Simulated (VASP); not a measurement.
# TbS (Fm-3m) in VASP: single point with LDA+U

Aim: the single point of TbS with LDA+U.

Program: VASP 6.6.1. These are calculated values, not measurements. Logs are shortened: lines on timing, memory, paths and dates and some standing lists are left out, and cuts for length are marked.

## (1) The cell of the first run

Symmetry: Fm-3m, No. 225, cubic system. The conventional cell has a = 5.516 Å, b = 5.516 Å, c = 5.516 Å, α = 90.00°, β = 90.00°, γ = 90.00°. Within 3.6 Å of Tb (site symmetry m-3m) lie 6 S at 2.76 Å. S (site symmetry m-3m) has 6 Tb at 2.76 Å within 3.6 Å.

## (2) Single point, LDA+U

INCAR

```
SYSTEM = TbS
  ALGO = Normal
  EDIFF = 1E-7
  ENCUT = 520
  GGA = CA
  ISIF = 2
  ISMEAR = 0
  LASPH = .TRUE.
  LCHARG = .FALSE.
  LDAU = .TRUE.
  LDAUJ = 0.7 0
  LDAUL = 3 -1
  LDAUPRINT = 1
  LDAUTYPE = 1
  LDAUU = 2 0
  LMAXMIX = 6
  LREAL = .FALSE.
  LWAVE = .FALSE.
  NBANDS = 20
  NELM = 150
  PREC = Accurate
  SIGMA = 0.05
```

KPOINTS

```
k-points
0
G
  6 6 6
  0 0 0
```

POSCAR

```
TbS
1.0
    0.0000000000      2.7579998500      2.7579998500
    2.7579998500      0.0000000000      2.7579998500
    2.7579998500      2.7579998500      0.0000000000
Tb S
1 1
Direct
    0.5000000000      0.5000000000      0.5000000000
    0.0000000000      0.0000000000      0.0000000000
```

Potentials or basis: VASP PAW PBE potentials, release 64 (Tb, S).

Launch:

```console
$ cat potpaw_PBE.64/Tb/POTCAR potpaw_PBE.64/S/POTCAR > POTCAR
$ mpirun -np 1 vasp_std > vasp.out
```

OUTCAR:

```text
SYSTEM = TbS
   EDIFF = 1E-7
   ENCUT = 520
   GGA = CA
   ISIF = 2
   ISMEAR = 0
   LASPH = .TRUE.
   LREAL = .FALSE.
   NELM = 150
   PREC = Accurate

 ion  position               nearest neighbor table
   1  0.500  0.500  0.500-   2 2.76   2 2.76   2 2.76   2 2.76   2 2.76   2 2.76
   2  0.000  0.000  0.000-   1 2.76   1 2.76   1 2.76   1 2.76   1 2.76   1 2.76

  LATTYP: Found a face centered cubic cell.
 ALAT       =     5.5159997000

  Lattice vectors:

 A1 = (   0.0000000000,   2.7579998500,   2.7579998500)
 A2 = (   2.7579998500,   0.0000000000,   2.7579998500)
 A3 = (   2.7579998500,   2.7579998500,   0.0000000000)

Analysis of symmetry for initial positions (statically):
=====================================================================
 Subroutine PRICEL returns:
 Original cell was already a primitive cell.

 Routine SETGRP: Setting up the symmetry group for a
 face centered cubic supercell.

 Subroutine GETGRP returns: Found 48 space group operations
 (whereof 48 operations were pure point group operations)
 out of a pool of 48 trial point group operations.

The static configuration has the point symmetry O_h .

Analysis of symmetry for dynamics (positions and initial velocities):
=====================================================================
 Subroutine PRICEL returns:
 Original cell was already a primitive cell.

 Routine SETGRP: Setting up the symmetry group for a
 face centered cubic supercell.

 Subroutine GETGRP returns: Found 48 space group operations
 (whereof 48 operations were pure point group operations)
 out of a pool of 48 trial point group operations.

[... 163 lines left out ...]
  o =  0.4187  v =  0.0000  0.0000  0.0000  0.0000  0.0000  0.0000  0.0000  0.7904  0.0000  0.6123 -0.0014  0.0114 -0.0000 -0.0147      0.0000  0.0000  0.0000  0.0000  0.0000  0.0000  0.0000  0.0000  0.0000  0.0000  0.0000  0.0000  0.0000  0.0000
  o =  0.4187  v =  0.0000  0.0000  0.0000  0.0000  0.0000  0.0000  0.0000 -0.0147 -0.0000 -0.0114  0.0053  0.6123 -0.0000 -0.7904      0.0000  0.0000  0.0000  0.0000  0.0000  0.0000  0.0000  0.0000  0.0000  0.0000  0.0000  0.0000  0.0000  0.0000
  o =  0.4187  v = -0.0147 -0.0000 -0.0114  0.0053  0.6123 -0.0000 -0.7904  0.0000  0.0000  0.0000  0.0000  0.0000  0.0000  0.0000      0.0000  0.0000  0.0000  0.0000  0.0000  0.0000  0.0000  0.0000  0.0000  0.0000  0.0000  0.0000  0.0000  0.0000
  o =  0.4187  v =  0.0012  0.0000  0.0009  1.0000 -0.0032  0.0000  0.0042  0.0000  0.0000  0.0000  0.0000  0.0000  0.0000  0.0000      0.0000  0.0000  0.0000  0.0000  0.0000  0.0000  0.0000  0.0000  0.0000  0.0000  0.0000  0.0000  0.0000  0.0000
  o =  0.4187  v =  0.0000  0.0000  0.0000  0.0000  0.0000  0.0000  0.0000  0.0012  0.0000  0.0009  1.0000 -0.0032  0.0000  0.0042      0.0000  0.0000  0.0000  0.0000  0.0000  0.0000  0.0000  0.0000  0.0000  0.0000  0.0000  0.0000  0.0000  0.0000
  o =  0.9694  v =  0.0000  0.0000  0.0000  0.0000  0.0000  0.0000  0.0000  0.0000  0.0000 -0.0000 -0.0000  0.0049  1.0000  0.0038      0.0000  0.0000  0.0000  0.0000  0.0000  0.0000  0.0000  0.0000  0.0000  0.0000  0.0000  0.0000  0.0000  0.0000
  o =  0.9694  v =  0.0000  0.0000 -0.0000 -0.0000  0.0049  1.0000  0.0038  0.0000  0.0000  0.0000  0.0000  0.0000  0.0000  0.0000      0.0000  0.0000  0.0000  0.0000  0.0000  0.0000  0.0000  0.0000  0.0000  0.0000  0.0000  0.0000  0.0000  0.0000
  o =  0.9694  v =  0.0000  0.0000  0.0000  0.0000  0.0000  0.0000  0.0000  0.6124 -0.0000 -0.7906  0.0000  0.0001 -0.0000  0.0000      0.0000  0.0000  0.0000  0.0000  0.0000  0.0000  0.0000  0.0000  0.0000  0.0000  0.0000  0.0000  0.0000  0.0000
  o =  0.9694  v =  0.6124 -0.0000 -0.7906  0.0000  0.0001 -0.0000  0.0000  0.0000  0.0000  0.0000  0.0000  0.0000  0.0000  0.0000      0.0000  0.0000  0.0000  0.0000  0.0000  0.0000  0.0000  0.0000  0.0000  0.0000  0.0000  0.0000  0.0000  0.0000
  o =  0.9694  v = -0.0000  0.0000  0.0001 -0.0000  0.7906 -0.0062  0.6124  0.0000  0.0000  0.0000  0.0000  0.0000  0.0000  0.0000      0.0000  0.0000  0.0000  0.0000  0.0000  0.0000  0.0000  0.0000  0.0000  0.0000  0.0000  0.0000  0.0000  0.0000
  o =  0.9694  v =  0.0000  0.0000  0.0000  0.0000  0.0000  0.0000  0.0000 -0.0000  0.0000  0.0001 -0.0000  0.7906 -0.0062  0.6124      0.0000  0.0000  0.0000  0.0000  0.0000  0.0000  0.0000  0.0000  0.0000  0.0000  0.0000  0.0000  0.0000  0.0000

 number of electron      25.0000003 magnetization

 Free energy of the ion-electron system (eV)
  ---------------------------------------------------
  ext. energy  EPLUGINS =         0.00000000
  ---------------------------------------------------
  free energy    TOTEN  =       -13.08707189 eV

  energy without entropy =      -13.05681604  energy(sigma->0) =      -13.07194396

 E-fermi :   5.1064     XC(G=0): -11.1643

 val. band max:        5.1056372901   @ k =   0.3333   0.3333   0.0000
 cond. band min:       5.1208905138   @ k =  -0.3333   0.1667   0.0000
 fundamental gap:      0.0152532238
 Fermi energy:         5.1063589202

 k-point     1 :       0.0000    0.0000    0.0000
  band No.  band energies     occupation
      1     -38.2437      2.00000
      2     -15.4290      2.00000
      3     -15.4290      2.00000
      4     -15.4290      2.00000
      5      -8.8991      2.00000
      6       2.4126      2.00000
[... 357 lines left out ...]
     19      10.6410      0.00000
     20      11.1714      0.00000

------------------------ aborting loop because EDIFF is reached ----------------------------------------

  FORCE on cell =-STRESS in cart. coord.  units (eV):
  Direction    XX          YY          ZZ          XY          YZ          ZX
  --------------------------------------------------------------------------------------
  -------------------------------------------------------------------------------------
  Total       -0.6832081     -0.6832081     -0.6832081     -0.0000000     -0.0000000      0.0000000
  in kB      -26.0886049    -26.0886049    -26.0886049     -0.0000000     -0.0000000      0.0000000
  external PRESSURE =     -26.0886049 kB  Pullay stress =       0.0000000 kB

 VOLUME and BASIS-vectors are now :
 -----------------------------------------------------------------------------
  energy-cutoff  :      520.00
  volume of cell :       41.96
      direct lattice vectors                 reciprocal lattice vectors
     0.000000000  2.757999850  2.757999850    -0.181290800  0.181290800  0.181290800
     2.757999850  0.000000000  2.757999850     0.181290800 -0.181290800  0.181290800
     2.757999850  2.757999850  0.000000000     0.181290800  0.181290800 -0.181290800

 POSITION                                       TOTAL-FORCE (eV/Angst)
 -----------------------------------------------------------------------------------
      2.75800      2.75800      2.75800        -0.000000      0.000000      0.000000
      0.00000      0.00000      0.00000         0.000000     -0.000000     -0.000000
 -----------------------------------------------------------------------------------
    total drift:                                0.000000     -0.000000      0.000000

  FREE ENERGIE OF THE ION-ELECTRON SYSTEM (eV)
  ---------------------------------------------------
  free  energy   TOTEN  =       -13.0870718888 eV

  energy  without entropy=      -13.0568160391  energy(sigma->0) =      -13.07194396
```

OSZICAR:

```text
N       E                     dE             d eps       ncg     rms          rms(c)
DAV:   1     0.143031365039E+03    0.14303E+03   -0.93666E+03   840   0.564E+03
DAV:   2     0.104648525907E+02   -0.13257E+03   -0.12497E+03   828   0.451E+02
DAV:   3    -0.928712999373E+01   -0.19752E+02   -0.19312E+02   912   0.122E+02
[... 11 lines left out ...]
DAV:  15    -0.130870772181E+02    0.39462E-03   -0.74580E-04  1032   0.296E-01    0.128E-01
DAV:  16    -0.130870746544E+02    0.25637E-05   -0.32301E-05  1208   0.463E-02    0.744E-02
DAV:  17    -0.130870711916E+02    0.34628E-05   -0.90017E-06  1176   0.262E-02    0.207E-02
DAV:  18    -0.130870718417E+02   -0.65011E-06   -0.81671E-07   976   0.888E-03    0.141E-02
DAV:  19    -0.130870718888E+02   -0.47037E-07   -0.85433E-07   556   0.136E-02
   1 F= -.13087072E+02 E0= -.13071944E+02  d E =-.302558E-01
```

It took 27 s on 1 thread of Intel Xeon Platinum 8375C at 2.90GHz (Ice Lake), shared host; peak memory 0.16 GiB.

Results:

```
Free energy : -13.0871 eV
Pressure    : -2.6 GPa
```

Eigenvalues of the final occupation matrices:
```
    site  spin  trace                         eigenvalues
site 1 f     1   4.21  0.05 0.42 0.42 0.42 0.97 0.97 0.97
site 1 f     2   4.21  0.05 0.42 0.42 0.42 0.97 0.97 0.97
```

Caveat: the PAW data sets were made with another functional, which shifts forces and pressure a little; spin-orbit coupling is left out, which moves the levels of the heavy elements; the run has no spin polarisation; U without spin polarisation on a metal has little footing. Spin polarisation is off, so any magnetic state and its effect on volume and gap are missing.
